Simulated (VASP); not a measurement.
# Nb in VASP: a series of runs

One slab, Nb, is run at these levels: r2SCAN; tasks: single point.

Program: VASP 6.6.1. These are calculated values, not measurements. Logs are shortened: lines on timing, memory, paths and dates and some standing lists are left out, and cuts for length are marked.

## (1) The slab as given

The cell holds a slab with vacuum, 1 atom: a = 3.069 Å, b = 3.069 Å, c = 14.000 Å, α = 90.00°, β = 90.00°, γ = 120.00°.

The cell was built by a generator and needn't be a form met in nature.

## (2) Single point, r2SCAN, collinear spin, typed start

POSCAR reads:

```
Nb
1.0
    3.0690000000      0.0000000000      0.0000000000
   -1.5345000000      2.6578320000      0.0000000000
    0.0000000000      0.0000000000     14.0000000000
Nb
1
Direct
    0.0000000000      0.0000000000      0.5000000000
```

INCAR.step1 reads:

```
PREC = Accurate ; ENCUT = 520
ISMEAR = -1 ; SIGMA = 0.05
LREAL = False ; LASPH = True
NELM = 150 ; ISPIN = 2
MAGMOM = 0.357 ; NUPDOWN = 0.357
LMAXMIX = 4 ; NBANDS = 16
GGA = PE ; ALGO = Normal
EDIFF = 1E-4 ; LWAVE = True
LCHARG = False
```

INCAR.step2 reads:

```
PREC = Accurate ; ENCUT = 520
EDIFF = 1E-7 ; ISMEAR = -1
SIGMA = 0.05 ; LREAL = False
LASPH = True ; NELM = 150
ALGO = Normal ; ISIF = 2
LWAVE = False ; LCHARG = False
ISPIN = 2 ; MAGMOM = 0.357
LORBIT = 11 ; NUPDOWN = 0.357
LMAXMIX = 4 ; METAGGA = R2SCAN
LMIXTAU = True ; NBANDS = 16
ISTART = 1
```

KPOINTS reads:

```
regular mesh
0
Gamma
  7 7 1
```

Potentials or basis: VASP PAW PBE potentials, release 64 (Nb_sv).

The run is started by

```sh
$ cat potpaw_PBE.64/Nb_sv/POTCAR > POTCAR
$ cp INCAR.step1 INCAR
$ mpirun -np 1 vasp_std > vasp.out
$ cp INCAR.step2 INCAR
$ mpirun -np 1 vasp_std > vasp.out
```

OUTCAR:

```text
PREC = Accurate
   ENCUT = 520
   EDIFF = 1E-7
   ISMEAR = -1
   LREAL = False
   LASPH = True
   NELM = 150
   ISIF = 2
   ISPIN = 2
   LORBIT = 11
   NUPDOWN = 0.357
   METAGGA = R2SCAN
   ISTART = 1

 ion  position               nearest neighbor table
   1  0.000  0.000  0.500-

  LATTYP: Found a hexagonal cell.
 ALAT       =     3.0690000000
 C/A-ratio  =     4.5617464972

  Lattice vectors:

 A1 = (   3.0690000000,   0.0000000000,   0.0000000000)
 A2 = (  -1.5345000000,   2.6578320000,   0.0000000000)
 A3 = (   0.0000000000,   0.0000000000,  14.0000000000)

Analysis of symmetry for initial positions (statically):
=====================================================================
 Subroutine PRICEL returns:
 Original cell was already a primitive cell.

 Routine SETGRP: Setting up the symmetry group for a
 hexagonal supercell.

 Subroutine GETGRP returns: Found 24 space group operations
 (whereof 24 operations were pure point group operations)
 out of a pool of 24 trial point group operations.

The static configuration has the point symmetry D_6h.

Analysis of symmetry for dynamics (positions and initial velocities):
=====================================================================
 Subroutine PRICEL returns:
 Original cell was already a primitive cell.

 Routine SETGRP: Setting up the symmetry group for a
 hexagonal supercell.

 Subroutine GETGRP returns: Found 24 space group operations
 (whereof 24 operations were pure point group operations)
 out of a pool of 24 trial point group operations.

The dynamic configuration has the point symmetry D_6h.

Analysis of structural, dynamic, and magnetic symmetry:
=====================================================================
 Subroutine PRICEL returns:
 Original cell was already a primitive cell.

 Routine SETGRP: Setting up the symmetry group for a
 hexagonal supercell.

 Subroutine GETGRP returns: Found 24 space group operations
 (whereof 24 operations were pure point group operations)
 out of a pool of 24 trial point group operations.

The overall configuration has the point symmetry D_6h.

 Subroutine INISYM returns: Found 24 space group operations
 (whereof 24 operations are pure point group operations),
 and found     1 'primitive' translations

----------------------------------------------------------------------------------------

                                     Primitive cell

  volume of cell :     114.1964
[... 87 lines left out ...]
   IALGO  =     38    algorithm
   IMIX   =      4    mixing-type and parameters
     AMIX     =   0.40;   BMIX     =  1.00
     AMIX_MAG =   1.60;   BMIX_MAG =  1.00
  volume/ion in A,a.u.               =     114.20       770.64
  Fermi-wavevector in a.u.,A,eV,Ry     =   0.793424  1.499353  8.565154  0.629521
  Thomas-Fermi vector in A             =   1.899356
   LORBIT       =     11    0 simple, 1 ext, 2 COOP (PROOUT), +10 PAW based schemes
   METAGGA = R2SCAN    functional components
   LHFCALC =     F    Hartree Fock is set to
   AEXX    =    0.0000 exact exchange contribution
   IVDW    =     0    specifies the selected vdW correction
   LEPSILON=     F    determine dielectric tensor
   LRPA    =     F    only Hartree local field effects (RPA)
 spin polarized calculation
  energy-cutoff  :      520.00
  volume of cell :      114.20
 maximum number of plane-waves:      3088
 NGX is ok and might be reduce to    24
   NGX = 11   NGY = 11   NGZ = 53

 number of electron      13.0000002 magnetization       0.3570000

 Free energy of the ion-electron system (eV)
  ---------------------------------------------------
  ext. energy  EPLUGINS =         0.00000000
  ---------------------------------------------------
  free energy    TOTEN  =       -21.75208558 eV

  energy without entropy =      -21.73081319  energy(sigma->0) =      -21.74144938

 E-fermi :  -1.7204     XC(G=0):  -3.6291

 val. band max:       -1.8263775929   @ k =   0.2857   0.0000   0.0000
 cond. band min:      -1.7134880972   @ k =   0.1429   0.0000   0.0000
 fundamental gap:      0.1128894957
 Fermi energy:        -1.8871863254

 spin component 1

 k-point     1 :       0.0000    0.0000    0.0000
  band No.  band energies     occupation
      1     -59.0171      1.00000
      2     -34.5248      1.00000
      3     -33.8000      1.00000
      4     -33.8000      1.00000
      5      -6.4329      1.00000
      6      -2.3900      0.99996
[... 128 lines left out ...]
      2     -34.4116      1.00000
      3     -34.3925      1.00000
      4     -34.2030      1.00000
      5      -2.8611      1.00000
      6      -2.5830      1.00000
[... 8 lines left out ...]
     15       8.6146      0.00000
     16       9.2263      0.00000
 Fermi energy:        -1.7203881031

 spin component 2

 k-point     1 :       0.0000    0.0000    0.0000
  band No.  band energies     occupation
      1     -58.8505      1.00000
      2     -34.4992      1.00000
      3     -33.5700      1.00000
      4     -33.5700      1.00000
      5      -5.8482      1.00000
      6      -2.3767      1.00000
[... 129 lines left out ...]
      3     -34.1311      1.00000
      4     -33.9521      1.00000
      5      -2.4913      1.00000
      6      -2.3564      1.00000
[... 8 lines left out ...]
     15       8.6431      0.00000
     16       9.3454      0.00000

------------------------ aborting loop because EDIFF is reached ----------------------------------------

  FORCE on cell =-STRESS in cart. coord.  units (eV):
  Direction    XX          YY          ZZ          XY          YZ          ZX
  --------------------------------------------------------------------------------------
  -------------------------------------------------------------------------------------
  Total       -5.3216245     -5.3216247     -0.0429941     -0.0000000      0.0000000      0.0000000
  in kB      -74.6624712    -74.6624732     -0.6032077     -0.0000000      0.0000000      0.0000000
  external PRESSURE =     -49.9760507 kB  Pullay stress =       0.0000000 kB

 VOLUME and BASIS-vectors are now :
 -----------------------------------------------------------------------------
  energy-cutoff  :      520.00
  volume of cell :      114.20
      direct lattice vectors                 reciprocal lattice vectors
     3.069000000  0.000000000  0.000000000     0.325839036  0.188123252  0.000000000
    -1.534500000  2.657832000  0.000000000     0.000000000  0.376246505  0.000000000
     0.000000000  0.000000000 14.000000000     0.000000000  0.000000000  0.071428571

 POSITION                                       TOTAL-FORCE (eV/Angst)
 -----------------------------------------------------------------------------------
      0.00000      0.00000      7.00000         0.000000      0.000000      0.000000
 -----------------------------------------------------------------------------------
    total drift:                                0.000000      0.000000      0.000000

  FREE ENERGIE OF THE ION-ELECTRON SYSTEM (eV)
  ---------------------------------------------------
  free  energy   TOTEN  =       -21.7520855765 eV

  energy  without entropy=      -21.7308131868  energy(sigma->0) =      -21.74144938

 total charge

# of ion       s       p       d       tot
------------------------------------------
    1        2.195   5.939   2.302  10.436

 magnetization (x)

# of ion       s       p       d       tot
------------------------------------------
    1        0.013   0.023   0.161   0.196
```

OSZICAR.step1:

```text
N       E                     dE             d eps       ncg     rms          rms(c)
DAV:   1     0.703572785540E+02    0.70357E+02   -0.65875E+03   640   0.606E+02
DAV:   2    -0.597745140931E-02   -0.70363E+02   -0.65252E+02   752   0.207E+02
DAV:   3    -0.771459653835E+01   -0.77086E+01   -0.75052E+01   800   0.436E+01
DAV:   4    -0.790331117122E+01   -0.18871E+00   -0.18510E+00   728   0.704E+00
DAV:   5    -0.790950464786E+01   -0.61935E-02   -0.61920E-02   704   0.132E+00    0.496E+00
DAV:   6    -0.735978249768E+01    0.54972E+00   -0.79670E-01   808   0.708E+00    0.182E+00
DAV:   7    -0.728594319367E+01    0.73839E-01   -0.21170E-01   720   0.322E+00    0.888E-01
DAV:   8    -0.728643821219E+01   -0.49502E-03   -0.12781E-02   624   0.732E-01    0.550E-01
DAV:   9    -0.728603145214E+01    0.40676E-03   -0.40814E-03   568   0.441E-01    0.172E-01
DAV:  10    -0.728591260823E+01    0.11884E-03   -0.58236E-04   664   0.182E-01    0.562E-02
DAV:  11    -0.728632846864E+01   -0.41586E-03   -0.17529E-04   536   0.925E-02    0.264E-02
DAV:  12    -0.728616228926E+01    0.16618E-03   -0.68777E-05   488   0.521E-02    0.178E-02
DAV:  13    -0.728604425180E+01    0.11804E-03   -0.78980E-05   464   0.514E-02    0.151E-02
DAV:  14    -0.728610013942E+01   -0.55888E-04   -0.28685E-05   424   0.344E-02
   1 F= -.72861001E+01 E0= -.72745586E+01  d E =-.230831E-01  mag=     0.3570
```

It took 2.4 min on 1 thread of Intel Xeon 6975P-C (Granite Rapids), shared host; peak memory 0.32 GiB.

Results:

| Item | Value |
| --- | --- |
| Free energy | -21.7521 eV |
| Net moment | 0.36 μB per cell |
| Site moments | Nb +0.20 μB |
| Valence electrons inside the program's atomic spheres | Nb 10.44 |

Caveat: the PAW data sets were made with another functional, which shifts forces and pressure a little; the total moment is fixed, so each spin has its own Fermi level.

(Continued in part 2 of 2.)
